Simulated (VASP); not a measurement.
# ScRu (Fm-3m) in VASP: further runs

One crystal, ScRu, is run at these levels: PBE; tasks: single point, relaxation of cell and atoms.

Program: VASP 6.6.1. These are calculated values, not measurements. Logs are shortened: lines on timing, memory, paths and dates and some standing lists are left out, and cuts for length are marked.

### Step 1. The cell of the first run

The structure is cubic, space group Fm-3m (No. 225). Conventional cell: a = 5.298 Å, b = 5.298 Å, c = 5.298 Å, α = 90.00°, β = 90.00°, γ = 90.00°. Sc (site symmetry m-3m) is surrounded by 6 Ru at 2.65 Å. Around Ru (site symmetry m-3m) lie 6 Sc at 2.65 Å.

The cell was built by a generator and needn't be a form met in nature.

### Step 2. Single point, PBE (random cell by space group and Wyckoff sites (Fm-3m, No. 225))

File INCAR:

```
SYSTEM = ScRu
PREC = Accurate ; ENCUT = 520
EDIFF = 1E-6 ; ISMEAR = 0
SIGMA = 0.1 ; LREAL = .False.
LASPH = .True. ; NELM = 80
ALGO = Fast ; ISIF = 2
LWAVE = .False. ; LCHARG = .True.
GGA = PE ; LELF = .True.
LVHAR = .True. ; NBANDS = 20
```

File KPOINTS:

```
regular mesh
0
Gamma
  18 18 18
  0 0 0
```

File POSCAR:

```
ScRu
1.0
    0.0000000000      2.6491817290      2.6491817290
    2.6491817290      0.0000000000      2.6491817290
    2.6491817290      2.6491817290      0.0000000000
Sc Ru
1 1
Direct
    0.5000000000      0.5000000000      0.5000000000
    0.0000000000      0.0000000000      0.0000000000
```

Potentials or basis: VASP PAW PBE potentials, release 64 (Sc_sv, Ru_pv).

Started as:

```bash
> cat potpaw_PBE.64/Sc_sv/POTCAR potpaw_PBE.64/Ru_pv/POTCAR > POTCAR
> mpirun -np 1 vasp_std > vasp.out
```

OUTCAR:

```text
SYSTEM = ScRu
   PREC = Accurate
   ENCUT = 520
   EDIFF = 1E-6
   ISMEAR = 0
   LREAL = .False.
   LASPH = .True.
   NELM = 80
   ISIF = 2
   GGA = PE

 ion  position               nearest neighbor table
   1  0.500  0.500  0.500-   2 2.65   2 2.65   2 2.65   2 2.65   2 2.65   2 2.65
   2  0.000  0.000  0.000-   1 2.65   1 2.65   1 2.65   1 2.65   1 2.65   1 2.65

  LATTYP: Found a face centered cubic cell.
 ALAT       =     5.2983634580

  Lattice vectors:

 A1 = (   0.0000000000,   2.6491817290,   2.6491817290)
 A2 = (   2.6491817290,   0.0000000000,   2.6491817290)
 A3 = (   2.6491817290,   2.6491817290,   0.0000000000)

Analysis of symmetry for initial positions (statically):
=====================================================================
 Subroutine PRICEL returns:
 Original cell was already a primitive cell.

 Routine SETGRP: Setting up the symmetry group for a
 face centered cubic supercell.

 Subroutine GETGRP returns: Found 48 space group operations
 (whereof 48 operations were pure point group operations)
 out of a pool of 48 trial point group operations.

The static configuration has the point symmetry O_h .

Analysis of symmetry for dynamics (positions and initial velocities):
=====================================================================
 Subroutine PRICEL returns:
 Original cell was already a primitive cell.

 Routine SETGRP: Setting up the symmetry group for a
 face centered cubic supercell.

 Subroutine GETGRP returns: Found 48 space group operations
 (whereof 48 operations were pure point group operations)
 out of a pool of 48 trial point group operations.

The dynamic configuration has the point symmetry O_h .

 Subroutine INISYM returns: Found 48 space group operations
 (whereof 48 operations are pure point group operations),
 and found     1 'primitive' translations

----------------------------------------------------------------------------------------

                                     Primitive cell

  volume of cell :      37.1848

  direct lattice vectors                    reciprocal lattice vectors
     0.000000000  2.649181729  2.649181729    -0.188737524  0.188737524  0.188737524
     2.649181729  0.000000000  2.649181729     0.188737524 -0.188737524  0.188737524
     2.649181729  2.649181729  0.000000000     0.188737524  0.188737524 -0.188737524

  length of vectors
     3.746508730  3.746508730  3.746508730     0.326902981  0.326902981  0.326902981

  position of ions in fractional coordinates (direct lattice)
[... 78 lines left out ...]
   NELM   =     80;   NELMIN=  2; NELMDL= -5     # of ELM steps
   EDIFF  = 0.1E-05   stopping-criterion for ELM
   LREAL  =      F    real-space projection
   EDIFFG = 0.1E-04   stopping-criterion for IOM
   NSW    =      0    number of steps for IOM
   IBRION =     -1    ionic relax: 0-MD 1-quasi-New 2-CG
   NFREE  =      0    steps in history (QN), initial steepest desc. (CG)
   ISIF   =      2    stress and relaxation
   ISYM   =      2    0-nonsym 1-usesym 2-fastsym
   POTIM  = 0.5000    time-step for ionic-motion
   TEBEG  =    0.0;   TEEND  =   0.0 temperature during run
   PSTRESS=    0.0 pullay stress
   NELECT =      25.0000    total number of electrons
   NUPDOWN=      -1.0000    fix difference up-down
   EMIN   =  10.00;   EMAX   =-10.00  energy-range for DOS
   EFERMI =   0.00;   METHOD = LEGACY
   ISMEAR =     0;   SIGMA  =   0.10  broadening in eV -4-tet -1-fermi 0-gaus
   EFERMI_NEDOS =   21; number of points for ismear=-14 and -15
   IALGO  =     68    algorithm
   IMIX   =      4    mixing-type and parameters
     AMIX     =   0.40;   BMIX     =  1.00
     AMIX_MAG =   1.60;   BMIX_MAG =  1.00
  volume/ion in A,a.u.               =      18.59       125.47
  Fermi-wavevector in a.u.,A,eV,Ry     =   1.434167  2.710183 27.984942  2.056835
  Thomas-Fermi vector in A             =   2.553605
   LORBIT       =      0    0 simple, 1 ext, 2 COOP (PROOUT), +10 PAW based schemes
   GGA     = PE    functional components
   LHFCALC =     F    Hartree Fock is set to
   AEXX    =    0.0000 exact exchange contribution
   IVDW    =     0    specifies the selected vdW correction
   LEPSILON=     F    determine dielectric tensor
   LRPA    =     F    only Hartree local field effects (RPA)
 non-spin polarized calculation
 RMM-DIIS sequential band-by-band and
 Gauss-broadening in eV      SIGMA  =   0.10
  energy-cutoff  :      520.00
  volume of cell :       37.18
 maximum number of plane-waves:      1019
   NGX = 13   NGY = 13   NGZ = 13

 number of electron      25.0000003 magnetization

 Free energy of the ion-electron system (eV)
  ---------------------------------------------------
  ext. energy  EPLUGINS =         0.00000000
  ---------------------------------------------------
  free energy    TOTEN  =       -14.90896233 eV

  energy without entropy =      -14.89118811  energy(sigma->0) =      -14.90007522

 E-fermi :   6.3543     XC(G=0): -11.5056

 val. band max:        6.3523362345   @ k =  -0.4444   0.3889   0.1111
 cond. band min:       6.3561242474   @ k =   0.4444   0.3333   0.0556
 fundamental gap:      0.0037880128
 Fermi energy:         6.3543279881

 k-point     1 :       0.0000    0.0000    0.0000
  band No.  band energies     occupation
      1     -42.2230      2.00000
      2     -35.0790      2.00000
      3     -35.0790      2.00000
      4     -35.0790      2.00000
      5     -20.8461      2.00000
      6     -20.8461      2.00000
[... 541 lines left out ...]
     19      14.4779      0.00000
     20      17.4420      0.00000

 [... further k-points ...]

------------------------ aborting loop because EDIFF is reached ----------------------------------------

  FORCE on cell =-STRESS in cart. coord.  units (eV):
  Direction    XX          YY          ZZ          XY          YZ          ZX
  --------------------------------------------------------------------------------------
  -------------------------------------------------------------------------------------
  Total        0.0837242      0.0837242      0.0837242     -0.0000000      0.0000000     -0.0000000
  in kB        3.6074169      3.6074169      3.6074169     -0.0000000      0.0000000     -0.0000000
  external PRESSURE =       3.6074169 kB  Pullay stress =       0.0000000 kB

 VOLUME and BASIS-vectors are now :
 -----------------------------------------------------------------------------
  energy-cutoff  :      520.00
  volume of cell :       37.18
      direct lattice vectors                 reciprocal lattice vectors
     0.000000000  2.649181729  2.649181729    -0.188737524  0.188737524  0.188737524
     2.649181729  0.000000000  2.649181729     0.188737524 -0.188737524  0.188737524
     2.649181729  2.649181729  0.000000000     0.188737524  0.188737524 -0.188737524

 POSITION                                       TOTAL-FORCE (eV/Angst)
 -----------------------------------------------------------------------------------
      2.64918      2.64918      2.64918        -0.000000     -0.000000     -0.000000
      0.00000      0.00000      0.00000         0.000000      0.000000      0.000000
 -----------------------------------------------------------------------------------
    total drift:                                0.000000      0.000000      0.000000

  FREE ENERGIE OF THE ION-ELECTRON SYSTEM (eV)
  ---------------------------------------------------
  free  energy   TOTEN  =       -14.9089623259 eV

  energy  without entropy=      -14.8911881141  energy(sigma->0) =      -14.90007522
```

OSZICAR:

```text
N       E                     dE             d eps       ncg     rms          rms(c)
DAV:   1     0.301882754788E+03    0.30188E+03   -0.13383E+04  7904   0.133E+03
DAV:   2    -0.267363536161E+01   -0.30456E+03   -0.29847E+03  7984   0.460E+02
DAV:   3    -0.155947388159E+02   -0.12921E+02   -0.11932E+02 10764   0.106E+02
DAV:   4    -0.160139201802E+02   -0.41918E+00   -0.41442E+00 10972   0.189E+01
DAV:   5    -0.160221271797E+02   -0.82070E-02   -0.82055E-02 10236   0.238E+00    0.902E+00
RMM:   6    -0.154691102049E+02    0.55302E+00   -0.24486E+00  8747   0.145E+01    0.794E+00
RMM:   7    -0.149782130812E+02    0.49090E+00   -0.76621E-01 10201   0.837E+00    0.291E+00
RMM:   8    -0.149138445997E+02    0.64368E-01   -0.35248E-01  9966   0.532E+00    0.764E-01
RMM:   9    -0.149167360888E+02   -0.28915E-02   -0.59964E-02  8767   0.312E+00    0.961E-01
RMM:  10    -0.149091527064E+02    0.75834E-02   -0.16786E-02  9893   0.138E+00    0.166E-01
RMM:  11    -0.149089604976E+02    0.19221E-03   -0.28977E-03 10968   0.368E-01    0.630E-02
RMM:  12    -0.149089587797E+02    0.17180E-05   -0.44213E-04 11710   0.163E-01    0.199E-02
RMM:  13    -0.149089616892E+02   -0.29095E-05   -0.87164E-05 11790   0.560E-02    0.124E-02
RMM:  14    -0.149089617465E+02   -0.57345E-07   -0.18122E-05 10341   0.299E-02    0.385E-03
RMM:  15    -0.149089623259E+02   -0.57944E-06   -0.50866E-06  8925   0.179E-02
   1 F= -.14908962E+02 E0= -.14900075E+02  d E =-.177742E-01
```

stdout:

```text
POSCAR found type information on POSCAR ScRu
 POSCAR found :  2 types and       2 ions
 scaLAPACK will be used
 LDA part: xc-table for (Slater+PW92), standard interpolation
 POSCAR, INCAR and KPOINTS ok, starting setup
 FFT: planning ... GRIDC
 FFT: planning ... GRID_SOFT
 FFT: planning ... GRID
 WAVECAR not read
 entering main loop
```

It took 1.7 min on 1 thread of AMD EPYC 9R45 (Zen 5), shared host; peak memory 0.24 GiB.

What came out:

* Free energy: -14.9090 eV
* Pressure: 0.4 GPa
* Band gap on the k mesh: none (metal or under the smearing width)

Levels at points of the mesh, in eV from the Fermi level:
| k point | band 11 | band 12 | band 13 | band 14 | band 15 | band 16 |
| --- | --- | --- | --- | --- | --- | --- |
| (0.00, 0.00, 0.00) | -2.15 | -2.15 | -2.15 | 4.42 | 4.42 | 4.42 |
| (0.50, 0.00, 0.00) | -1.11 | -0.09 | -0.09 | 1.67 | 1.67 | 1.78 |
| (0.50, 0.50, 0.00) | -0.55 | 0.14 | 0.14 | 0.53 | 3.85 | 3.85 |

### Step 3. Relaxation of cell and atoms, PBE (random cell by space group and Wyckoff sites (Fm-3m, No. 225))

File INCAR:

```
SYSTEM = ScRu
  ALGO = Normal
  EDIFF = 1E-6
  EDIFFG = -0.01
  ENCUT = 600
  GGA = PE
  IBRION = 2
  ISIF = 3
  ISMEAR = 0
  LASPH = .TRUE.
  LCHARG = .FALSE.
  LREAL = .FALSE.
  LWAVE = .FALSE.
  NELM = 60
  NSW = 100
  PREC = Accurate
  SIGMA = 0.1
```

File KPOINTS:

```
k-points
0
G
  18 18 18
  0 0 0
```

File POSCAR:

```
ScRu
1.0
    0.0000000000      2.6517430789      2.6517430789
    2.6517430789      0.0000000000      2.6517430789
    2.6517430789      2.6517430789      0.0000000000
Sc Ru
1 1
Direct
    0.5000000000      0.5000000000      0.5000000000
    0.0000000000      0.0000000000      0.0000000000
```

Potentials or basis: VASP PAW PBE potentials, release 64 (Sc_sv, Ru_pv).

Started as:

```bash
> cat potpaw_PBE.64/Sc_sv/POTCAR potpaw_PBE.64/Ru_pv/POTCAR > POTCAR
> mpirun -np 1 vasp_std > vasp.out
```

OUTCAR:

```text
SYSTEM = ScRu
   EDIFF = 1E-6
   EDIFFG = -0.01
   ENCUT = 600
   GGA = PE
   IBRION = 2
   ISIF = 3
   ISMEAR = 0
   LASPH = .TRUE.
   LREAL = .FALSE.
   NELM = 60
   NSW = 100
   PREC = Accurate

 ion  position               nearest neighbor table
   1  0.500  0.500  0.500-   2 2.65   2 2.65   2 2.65   2 2.65   2 2.65   2 2.65
   2  0.000  0.000  0.000-   1 2.65   1 2.65   1 2.65   1 2.65   1 2.65   1 2.65

  LATTYP: Found a face centered cubic cell.
 ALAT       =     5.3034861578

  Lattice vectors:

 A1 = (   0.0000000000,   2.6517430789,   2.6517430789)
 A2 = (   2.6517430789,   0.0000000000,   2.6517430789)
 A3 = (   2.6517430789,   2.6517430789,   0.0000000000)

Analysis of symmetry for initial positions (statically):
=====================================================================
 Subroutine PRICEL returns:
 Original cell was already a primitive cell.

 Routine SETGRP: Setting up the symmetry group for a
 face centered cubic supercell.

 Subroutine GETGRP returns: Found 48 space group operations
 (whereof 48 operations were pure point group operations)
 out of a pool of 48 trial point group operations.

The static configuration has the point symmetry O_h .

Analysis of symmetry for dynamics (positions and initial velocities):
=====================================================================
 Subroutine PRICEL returns:
 Original cell was already a primitive cell.

 Routine SETGRP: Setting up the symmetry group for a
 face centered cubic supercell.

 Subroutine GETGRP returns: Found 48 space group operations
 (whereof 48 operations were pure point group operations)
 out of a pool of 48 trial point group operations.

The dynamic configuration has the point symmetry O_h .

 Subroutine INISYM returns: Found 48 space group operations
 (whereof 48 operations are pure point group operations),
[... 115 lines left out ...]
     AMIX     =   0.40;   BMIX     =  1.00
     AMIX_MAG =   1.60;   BMIX_MAG =  1.00
  volume/ion in A,a.u.               =      18.65       125.83
  Fermi-wavevector in a.u.,A,eV,Ry     =   1.432782  2.707565 27.930906  2.052864
  Thomas-Fermi vector in A             =   2.552372
   LORBIT       =      0    0 simple, 1 ext, 2 COOP (PROOUT), +10 PAW based schemes
   GGA     = PE    functional components
   LHFCALC =     F    Hartree Fock is set to
   AEXX    =    0.0000 exact exchange contribution
   IVDW    =     0    specifies the selected vdW correction
   LEPSILON=     F    determine dielectric tensor
   LRPA    =     F    only Hartree local field effects (RPA)
 conjugate gradient relaxation of ions
 non-spin polarized calculation
 Gauss-broadening in eV      SIGMA  =   0.10
  energy-cutoff  :      600.00
  volume of cell :       37.29
 maximum number of plane-waves:      1267
 NGX is ok and might be reduce to    30
   NGX = 15   NGY = 15   NGZ = 15

 number of electron      25.0000000 magnetization

 Free energy of the ion-electron system (eV)
  ---------------------------------------------------
  ext. energy  EPLUGINS =         0.00000000
  ---------------------------------------------------
  free energy    TOTEN  =       -14.90965602 eV

  energy without entropy =      -14.89182235  energy(sigma->0) =      -14.90073919

 E-fermi :   6.3256     XC(G=0): -11.4910

 val. band max:        6.3243193056   @ k =  -0.4444   0.3889   0.1111
 cond. band min:       6.3273454902   @ k =   0.4444   0.3333   0.0556
 fundamental gap:      0.0030261846
 Fermi energy:         6.3255534326

 k-point     1 :       0.0000    0.0000    0.0000
  band No.  band energies     occupation
      1     -42.2595      2.00000
      2     -35.1064      2.00000
      3     -35.1064      2.00000
      4     -35.1064      2.00000
      5     -20.8826      2.00000
      6     -20.8826      2.00000
[... 433 lines left out ...]
      3     -35.1086      2.00000
      4     -35.1070      2.00000
      5     -20.9456      2.00000
      6     -20.9066      2.00000
[... 8 lines left out ...]
     15       9.9518      0.00000
     16      10.0271      0.00000

 [... further k-points ...]

------------------------ aborting loop because EDIFF is reached ----------------------------------------

  FORCE on cell =-STRESS in cart. coord.  units (eV):
  Direction    XX          YY          ZZ          XY          YZ          ZX
  --------------------------------------------------------------------------------------
  -------------------------------------------------------------------------------------
  Total        0.0174975      0.0174975      0.0174975     -0.0000000      0.0000000     -0.0000000
  in kB        0.7517325      0.7517325      0.7517325     -0.0000000      0.0000000     -0.0000000
  external PRESSURE =       0.7517325 kB  Pullay stress =       0.0000000 kB

 VOLUME and BASIS-vectors are now :
 -----------------------------------------------------------------------------
  energy-cutoff  :      600.00
  volume of cell :       37.29
      direct lattice vectors                 reciprocal lattice vectors
     0.000000000  2.651743079  2.651743079    -0.188555220  0.188555220  0.188555220
     2.651743079  0.000000000  2.651743079     0.188555220 -0.188555220  0.188555220
     2.651743079  2.651743079  0.000000000     0.188555220  0.188555220 -0.188555220

 POSITION                                       TOTAL-FORCE (eV/Angst)
 -----------------------------------------------------------------------------------
      2.65174      2.65174      2.65174         0.000000      0.000000      0.000000
      0.00000      0.00000      0.00000        -0.000000     -0.000000     -0.000000
 -----------------------------------------------------------------------------------
    total drift:                                0.000000      0.000000      0.000000

  FREE ENERGIE OF THE ION-ELECTRON SYSTEM (eV)
  ---------------------------------------------------
  free  energy   TOTEN  =       -14.9096560238 eV

  energy  without entropy=      -14.8918223499  energy(sigma->0) =      -14.90073919

 reached required accuracy - stopping structural energy minimisation
```

OSZICAR:

```text
N       E                     dE             d eps       ncg     rms          rms(c)
DAV:   1     0.337148276609E+03    0.33715E+03   -0.14840E+04  6256   0.185E+03
DAV:   2     0.181434333152E+01   -0.33533E+03   -0.33313E+03  6888   0.563E+02
DAV:   3    -0.157657517964E+02   -0.17580E+02   -0.16904E+02  9728   0.130E+02
DAV:   4    -0.160196101109E+02   -0.25386E+00   -0.25305E+00  7368   0.174E+01
DAV:   5    -0.160271923583E+02   -0.75822E-02   -0.75816E-02  9736   0.280E+00    0.899E+00
DAV:   6    -0.155262904230E+02    0.50090E+00   -0.12877E+01  9808   0.280E+01    0.847E+00
DAV:   7    -0.150043821540E+02    0.52191E+00   -0.58646E+00  9608   0.161E+01    0.297E+00
DAV:   8    -0.149159222578E+02    0.88460E-01   -0.68755E-01  9856   0.887E+00    0.800E-01
DAV:   9    -0.149177810514E+02   -0.18588E-02   -0.16549E-01  9496   0.439E+00    0.757E-01
DAV:  10    -0.149096387835E+02    0.81423E-02   -0.55131E-02  9624   0.216E+00    0.595E-02
DAV:  11    -0.149096561985E+02   -0.17415E-04   -0.25218E-04  6848   0.138E-01    0.334E-02
DAV:  12    -0.149096578057E+02   -0.16072E-05   -0.64633E-05 10240   0.573E-02    0.103E-02
DAV:  13    -0.149096562569E+02    0.15488E-05   -0.15270E-05  9504   0.309E-02    0.196E-03
DAV:  14    -0.149096560238E+02    0.23308E-06   -0.14879E-07  3520   0.382E-03
   1 F= -.14909656E+02 E0= -.14900739E+02  d E =-.149097E+02
```

CONTCAR:

```text
ScRu
   1.00000000000000
     0.0000000000000000    2.6517430789000001    2.6517430789000001
     2.6517430789000001    0.0000000000000000    2.6517430789000001
     2.6517430789000001    2.6517430789000001    0.0000000000000000
  Sc              Ru
     1     1
Direct
     0.5000000000000000    0.5000000000000000    0.5000000000000000
     0.0000000000000000    0.0000000000000000    0.0000000000000000

  0.00000000E+00  0.00000000E+00  0.00000000E+00
  0.00000000E+00  0.00000000E+00  0.00000000E+00
```

Wall time 88 s (1 thread of AMD EPYC 9R45 (Zen 5), shared host); peak memory 0.26 GiB.

What came out:

```yaml
Free_energy: -14.9097 eV
Pressure_after_relaxing: 0.1 GPa
Band_gap_on_the_k_mesh: none (metal or under the smearing width)
```

Final structure:
```
CELL_PARAMETERS angstrom
0.00000 2.65174 2.65174
2.65174 0.00000 2.65174
2.65174 2.65174 0.00000
ATOMIC_POSITIONS crystal
Sc 0.50000 0.50000 0.50000
Ru 0.00000 0.00000 0.00000
```

Caveat: the relaxation stopped at its first step, so nothing moved.
